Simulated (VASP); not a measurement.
# Janus MoSSe monolayer and its bilayer, part 5 of 5

Aim: relax Janus MoSSe monolayer, place its levels against the vacuum, then find how two sheets stack and bind.

VASP 6.6.1, plane waves and PAW; the level of theory is named at each step.

So far. Step 13 (A rigid stacking): Energy at zero smearing: -43.97080 eV. Step 14 (Relaxing the bilayer): The run ended after 18 ionic steps, 0.008 eV below its first step, once the forces on the free atoms met EDIFFG = -0.015.

## (15) Levels and bands of the bilayer

Level of this step: PBE with D3(BJ), no spin polarisation; plane waves and PAW (Mo, S, Se) (VASP).

The same static run as for one sheet shows what the neighbour does to the levels.

INCAR reads:

```
SYSTEM = MoSeS
PREC = Normal
ENCUT = 350
EDIFF = 1E-06
NELM = 120
ISMEAR = 0
SIGMA = 0.03
LREAL = .FALSE.
ALGO = Fast
GGA = PE
IVDW = 12
NBANDS = 24
LASPH = .TRUE.
LORBIT = 11
LWAVE = .FALSE.
LCHARG = .FALSE.
KPAR = 4
IDIPOL = 3
LDIPOL = .TRUE.
DIPOL = 0.5 0.5 0.499
LVHAR = .TRUE.
LVACPOTAV = .TRUE.
NEDOS = 1500
```

POSCAR reads:

```
MoSeS
1.0
    3.2137633505      0.0000000000      0.0000000000
   -1.6068816753      2.7832007033      0.0000000000
    0.0000000000      0.0000000000     26.5920181392
Mo S Se
2 2 2
Direct
    0.3333333300      0.6666666700      0.3810149130
    0.0000000000      0.0000000000      0.6123731340
    0.6666666700      0.3333333300      0.3233102292
    0.3333333300      0.6666666700      0.5547655259
    0.6666666700      0.3333333300      0.4452561225
    0.3333333300      0.6666666700      0.6766901954
```

KPOINTS reads:

```
Automatic mesh
0
Gamma
12 12 1
0 0 0
```

KPOINTS_OPT reads:

```
Line mode
14
Line-mode
Reciprocal
  0.00000000   0.00000000   0.00000000 GAMMA
  0.50000000   0.00000000   0.00000000 M

  0.50000000   0.00000000   0.00000000 M
  0.33333333   0.33333333   0.00000000 K

  0.33333333   0.33333333   0.00000000 K
  0.00000000   0.00000000   0.00000000 GAMMA
```

PAW data sets: Mo, S and Se (PBE family, release 64).

Launch:

```
$ mpirun -np 4 vasp_std
```

What it wrote:

```text
[... set-up lines as in an earlier step ...]
 entering main loop
       N       E                     dE             d eps       ncg     rms          rms(c)
DAV:   1     0.214838618961E+03    0.21484E+03   -0.11337E+04   912   0.872E+02
DAV:   2    -0.223825503286E+02   -0.23722E+03   -0.23077E+03  1384   0.210E+02
DAV:   3    -0.436433969210E+02   -0.21261E+02   -0.21054E+02  1200   0.721E+01
DAV:   4    -0.441962185231E+02   -0.55282E+00   -0.55122E+00  1336   0.129E+01
DAV:   5    -0.442092772273E+02   -0.13059E-01   -0.13048E-01  1152   0.186E+00    0.316E+01
RMM:   6    -0.421807504894E+02    0.20285E+01   -0.11828E+01   963   0.143E+01    0.102E+01
RMM:   7    -0.417418287190E+02    0.43892E+00   -0.28233E+00   930   0.828E+00    0.799E+00
RMM:   8    -0.416158161060E+02    0.12601E+00   -0.11532E+00   978   0.557E+00    0.152E+00
RMM:   9    -0.416244566354E+02   -0.86405E-02   -0.25282E-01  1154   0.254E+00    0.659E-01
RMM:  10    -0.416216315190E+02    0.28251E-02   -0.40455E-02  1241   0.885E-01    0.305E-01
RMM:  11    -0.416205926484E+02    0.10389E-02   -0.91892E-03  1164   0.462E-01    0.176E-01
RMM:  12    -0.416205876073E+02    0.50411E-05   -0.25979E-03  1283   0.236E-01    0.945E-02
RMM:  13    -0.416206431254E+02   -0.55518E-04   -0.50140E-04  1379   0.950E-02    0.724E-02
RMM:  14    -0.416206739236E+02   -0.30798E-04   -0.64015E-05  1313   0.333E-02    0.559E-02
RMM:  15    -0.416207782444E+02   -0.10432E-03   -0.13243E-04  1146   0.479E-02    0.231E-02
RMM:  16    -0.416208055814E+02   -0.27337E-04   -0.36591E-05  1155   0.243E-02    0.174E-02
RMM:  17    -0.416208925866E+02   -0.87005E-04   -0.42884E-05  1154   0.256E-02    0.134E-02
RMM:  18    -0.416209687420E+02   -0.76155E-04   -0.23131E-05  1134   0.172E-02    0.939E-03
RMM:  19    -0.416210003836E+02   -0.31642E-04   -0.58215E-06   924   0.920E-03    0.695E-03
RMM:  20    -0.416210145501E+02   -0.14166E-04   -0.28486E-06   823   0.647E-03    0.539E-03
RMM:  21    -0.416210207346E+02   -0.61846E-05   -0.17452E-06   727   0.543E-03    0.193E-03
RMM:  22    -0.416210278946E+02   -0.71600E-05   -0.61212E-07   678   0.342E-03    0.183E-03
RMM:  23    -0.416210319299E+02   -0.40353E-05   -0.40182E-07   685   0.280E-03    0.110E-03
RMM:  24    -0.416210344945E+02   -0.25646E-05   -0.14286E-07   517   0.170E-03    0.119E-03
RMM:  25    -0.416210368373E+02   -0.23428E-05   -0.10432E-07   455   0.149E-03    0.397E-04
RMM:  26    -0.416210378983E+02   -0.10610E-05   -0.43591E-08   349   0.120E-03    0.515E-04
RMM:  27    -0.416210386653E+02   -0.76702E-06   -0.56855E-08   364   0.124E-03
 [... a notice as in an earlier step ...]

   1 F= -.43999750E+02 E0= -.43999750E+02  d E =-.221134E-11
 Start KPOINTS_OPT (optional k-point list driver)
k-point batch [1-19\42]
       N       E                     dE             ncg
DAV:   1     0.899518349677E+03   -0.11459E+05      912
DAV:   2    -0.339146254664E+04   -0.42910E+04     1336
DAV:   3    -0.378981226328E+04   -0.39835E+03     1216
DAV:   4    -0.380145798550E+04   -0.11646E+02     1272
DAV:   5    -0.380179687582E+04   -0.33889E+00     1256
DAV:   6    -0.380180763405E+04   -0.10758E-01     1336
DAV:   7    -0.380180807957E+04   -0.44553E-03     1360
DAV:   8    -0.380180808550E+04   -0.59256E-05     1000
DAV:   9    -0.380180808579E+04   -0.29457E-06      848
[...]
k-point batch [39-42\42]
       N       E                     dE             ncg
DAV:   1     0.142502640659E+05    0.99602E+01      192
DAV:   2     0.133827859342E+05   -0.86748E+03      288
DAV:   3     0.132935406915E+05   -0.89245E+02      264
DAV:   4     0.132901165416E+05   -0.34241E+01      304
DAV:   5     0.132900431573E+05   -0.73384E-01      280
DAV:   6     0.132900412044E+05   -0.19529E-02      288
DAV:   7     0.132900411376E+05   -0.66809E-04      280
DAV:   8     0.132900411348E+05   -0.28231E-05      280
DAV:   9     0.132900411346E+05   -0.12423E-06      192
```

The job ended after 17 s (4 MPI ranks of AMD EPYC 9R45, shared host; peak memory 0.95 GiB).

Parts of OUTCAR (step 15):

```text
   NELECT =      36.0000    total number of electrons

 dipolmoment           0.000000      0.000000     -0.063466 electrons x Angstroem

 E-fermi :  -0.0018

 k-point     1 :       0.0000    0.0000    0.0000
  band No.  band energies     occupation
    ...
     14      -2.0317      2.00000
     15      -1.4928      2.00000
     16      -1.4928      2.00000
     17      -0.7511      2.00000
     18      -0.1283      2.00000
     19       1.9768      0.00000
     20       1.9769      0.00000
     21       2.3486      0.00000
     22       2.5473      0.00000
     23       2.5630      0.00000
    ...

 Edisp (eV)   -2.37871

  Total      -0.02940    -0.02940    -0.12262     0.00000     0.00000    -0.00000
  in kB      -0.19803    -0.19803    -0.82598     0.00000     0.00000    -0.00000
  external pressure =       -0.41 kB  Pullay stress =        0.00 kB

 POSITION                                       TOTAL-FORCE (eV/Angst)
 -----------------------------------------------------------------------------------
     -0.00000      1.85547     10.13196        -0.000000      0.000000     -0.001661
      0.00000      0.00000     16.28424        -0.000000      0.000000     -0.002160
      1.60688      0.92773      8.59747        -0.000000     -0.000000     -0.000111
     -0.00000      1.85547     14.75233         0.000000      0.000000      0.001248
      1.60688      0.92773     11.84026         0.000000     -0.000000     -0.000113
     -0.00000      1.85547     17.99456        -0.000000      0.000000      0.002798
 -----------------------------------------------------------------------------------
    total drift:                                0.000005      0.000003     -0.000819

  FREE ENERGIE OF THE ION-ELECTRON SYSTEM (eV)
  ---------------------------------------------------
  free  energy   TOTEN  =       -43.9997502188 eV

  energy  without entropy=      -43.9997502188  energy(sigma->0) =      -43.99975022

 vacuum level on the upper side and lower side of the slab         4.354         5.637

[... 7 parts as in an earlier step ...]

[... 10 further parts left out ...]
```

This step gave:

| Quantity | Value |
| --- | --- |
| electronic cycles | 27 |
| Fermi energy | -0.0018 eV |
| least gap on mesh and path | 0.9095 eV |
| least direct gap on mesh and path | 1.131 eV |
| dipole moment | 0, 0, -0.06347 e·Å |
| vacuum levels | 4.354, 5.637 eV |
| ionisation potentials of the upper and lower face | 4.482, 5.765 eV |
| electron affinities of the upper and lower face | 3.573, 4.856 eV |

Electronic bands along the path, in eV, zero at the valence-band top; v1 is the highest filled band, c1 the lowest empty one:

| point | v4 | v3 | v2 | v1 | c1 | c2 | c3 | c4 |
| --- | --- | --- | --- | --- | --- | --- | --- | --- |
| Γ | -1.36 | -1.36 | -0.62 | 0.00 | 2.11 | 2.11 | 2.48 | 2.48 |
| 0.54 of the way | -1.82 | -1.52 | -1.41 | -1.01 | 1.15 | 1.55 | 1.74 | 2.11 |
| M | -1.45 | -1.43 | -0.88 | -0.87 | 1.39 | 1.80 | 1.94 | 2.30 |
| 0.54 of the way | -2.62 | -2.19 | -0.97 | -0.43 | 1.24 | 1.78 | 2.12 | 2.40 |
| K | -2.78 | -2.42 | -0.75 | -0.22 | 0.91 | 1.46 | 1.96 | 2.52 |
| 0.54 of the way | -1.86 | -1.42 | -1.26 | -0.80 | 0.97 | 1.44 | 1.62 | 2.02 |
| Γ | -1.36 | -1.36 | -0.62 | 0.00 | 2.11 | 2.11 | 2.48 | 2.48 |

Of the projections kept (Mo, S, Se), the largest for each band there; the rest of the weight can lie on other orbitals:

| point | v4 | v3 | v2 | v1 | c1 | c2 | c3 | c4 |
| --- | --- | --- | --- | --- | --- | --- | --- | --- |
| Γ | Mo 0.70 | Mo 0.70 | Mo 0.64 | Mo 0.69 | Mo 0.47 | Mo 0.47 | Se 0.61 | Se 0.61 |
| M | Se 0.48 | Mo 0.72 | Se 0.47 | Mo 0.71 | Mo 0.96 | Mo 0.90 | Mo 0.96 | Mo 0.89 |
| K | Mo 0.36 | Mo 0.42 | Mo 0.85 | Mo 0.85 | Mo 0.92 | Mo 0.92 | Mo 0.76 | Mo 0.75 |
| Γ | Mo 0.70 | Mo 0.70 | Mo 0.64 | Mo 0.69 | Mo 0.47 | Mo 0.47 | Se 0.61 | Se 0.61 |

The planar average of the electrostatic potential oscillates, so the rows of the table below give means over windows of 1 Å about each position, cut where the curve ends. Its maxima inside the range that stand out by 2 % of the span (Å: eV): 9.4: -5.22, 11.0: -4.69, 13.4: 3.77, 15.6: -5.90, 17.1: -5.12. Its minima: 8.7: -14.0, 10.1: -8.23, 11.7: -11.1, 14.8: -14.6, 16.3: -8.77, 17.8: -11.6.

Zero at the Fermi level. Table of planar average of the electrostatic potential by height; means over each step:

| height (Å) | planar average of the electrostatic potential (eV) |
| --- | --- |
| 0 | 5.55 |
| 1 | 5.64 |
| 2 | 5.64 |
| 3 | 5.64 |
| 4 | 5.64 |
| 5 | 5.64 |
| 6 | 5.62 |
| 7 | 5.15 |
| 8 | -3.48 |
| 9 | -9.79 |
| 10 | -7.37 |
| 11 | -6.61 |
| 12 | -9.49 |
| 13 | 2.06 |
| 14 | -1.62 |
| 15 | -11.4 |
| 16 | -7.63 |
| 17 | -6.76 |
| 18 | -10.7 |
| 19 | 0.276 |
| 20 | 4.15 |
| 21 | 4.35 |
| 22 | 4.36 |
| 23 | 4.36 |
| 24 | 4.36 |
| 25 | 4.36 |
| 26 | 4.46 |

Density of states in the PAW spheres, an atom over height of the layer and energy from the Fermi level.

Values in states/eV, 22 rows by 6 columns, each cell a mean:
```
0.00 0.00 0.00 0.00 0.00 0.00
0.00 0.01 0.00 0.00 0.01 0.00
0.07 0.61 0.09 0.03 0.04 0.00
0.43 1.57 0.33 0.10 0.23 0.01
0.30 0.90 0.30 0.20 0.98 0.17
0.35 0.84 0.62 0.38 1.47 0.30
0.50 1.08 0.75 0.22 0.78 0.50
0.55 0.82 0.60 0.53 1.24 0.90
0.46 0.91 0.33 0.47 0.72 0.60
0.42 0.85 0.27 0.43 0.79 0.35
0.73 1.13 0.56 0.43 0.84 0.32
0.47 0.72 0.40 0.71 1.21 0.50
0.58 0.96 0.54 0.42 0.77 0.45
0.21 0.33 0.20 0.69 1.10 0.61
0.44 0.68 0.31 0.26 0.43 0.31
0.46 0.85 0.51 0.20 0.33 0.25
0.13 0.37 0.35 0.61 0.95 0.49
0.06 0.16 0.18 0.38 0.70 0.42
0.00 0.01 0.01 0.12 0.21 0.16
0.00 0.00 0.00 0.00 0.00 0.00
0.00 0.00 0.00 0.00 0.00 0.00
0.00 0.00 0.00 0.00 0.00 0.00
```
Columns: height of the layer (Å) from 8.6 to 18 (not evenly spaced); rows upwards: energy from the Fermi level (eV) from -7.9 to 0.5.

The map of layer states is cut here 0.5 eV above the Fermi level, so it leaves out the states above that.

The vacuum level lies 4.48 eV above the highest filled level at the upper face; the two faces differ by 1.28 eV, the step that the slab's dipole of -0.063 e·Å makes.

VASP counts the dipole in electrons times Å, so a positive number points the physical dipole along −c.

The program found no field-free point at its default tolerance, but its printed level agrees with the flat part of the planar average.

## (16) Derived quantities

This step: monolayer and bilayer, PBE + D3(BJ); plane waves and PAW (VASP 6.6.1).

This step runs nothing: it gathers the runs above.

Numbers from this step:

| Item | Value |
| --- | --- |
| polarisability per area of the slab or monolayer | 0.4263 Å |
| gap with spin orbit | 1.581 eV |
| binding energy | -33.63 meV/Å² |
| interlayer gap | 2.912 Å |
| bilayer gap | 0.9095 eV |
| bilayer level below vacuum | 4.482 eV |
| lattice a | 3.214 Å |
| lattice b | 3.214 Å |
| thickness | 3.246 Å |
| monolayer gap | 1.675 eV |
| ionisation potential at the upper face | 5.229 eV |

VASP counts both for electrons: a positive EFIELD is a field along -c, and a positive dipole, in electrons times A, points along -c. Field, by row:

| EFIELD (eV/Å) | dipole along z of the monolayer (e Å) | energy change of the monolayer (eV) |
| --- | --- | --- |
| -0.1 | -0.06358 | -0.005033 |
| 0 | -0.03711 | 0 |
| 0.1 | -0.01063 | 0.002382 |

Rigid sheets, 3.1 Å apart. Stackings, by row:

| stacking | energy above the lowest (meV/Å²) |
| --- | --- |
| same orientation, shift 0.67 0.33 | 0 |
| turned by 180 degrees, shift 0.00 0.00 | 0.1101 |
| same orientation, shift 0.33 0.67 | 0.8123 |
| turned by 180 degrees, shift 0.67 0.33 | 2.385 |
| turned by 180 degrees, shift 0.33 0.67 | 18.64 |
| same orientation, shift 0.00 0.00 | 20.65 |

The polarisability is the slope of the dipole against the field, as a volume for each unit of area.

## (17) Outcome

- lattice a: 3.21 Å
- monolayer gap: 1.68 eV
- gap with spin orbit: 1.58 eV
- binding energy: -33.6 meV/Å²
- interlayer gap: 2.91 Å
- bilayer gap: 0.909 eV
- polarisability per area of the slab or monolayer: 0.426 Å

The monolayer relaxes to a = 3.214 Å and has a gap of 1.68 eV (1.58 eV with spin-orbit coupling). The ionisation potential is 5.23 eV at the upper face and 5.98 eV at the lower. Of 6 rigid stackings the lowest has the upper sheet in the same orientation and shifted by (0.67, 0.33) in cell vectors, and the highest lies 20.7 meV/Å² above it. Relaxed, the sheets lie 2.91 Å apart and bind by 33.6 meV/Å². The next stacking lies close, and only the lowest was relaxed, so the order could change. The second sheet narrows the gap, to 0.91 eV. All runs are without spin polarisation. Both sheets point the same way up; pairs with like faces together were not tried. The bilayer keeps the monolayer's lattice, and only high-symmetry stackings were tried. Semilocal gaps are too small. Levels against the vacuum, binding and the bilayer's gap are without spin-orbit coupling.

[Lines on the potential files, build, host, timing and source positions are cut from VASP's logs without a mark.]

[Logs are printed without paths, hosts, clocks, repeated set-up lines and the standing remarks that a program may print on its own settings, such as how far it seeks lower states.]

[Hosts, paths, dates, database ids (printed as entryN), source tags and the programs' standing remarks are cut or masked in the printed files.]

[Runs that stopped without an error message from VASP are left out.]

[In band tables of VASP the shares of atoms and orbitals are scaled to a sum of 1 inside the atoms' spheres.]
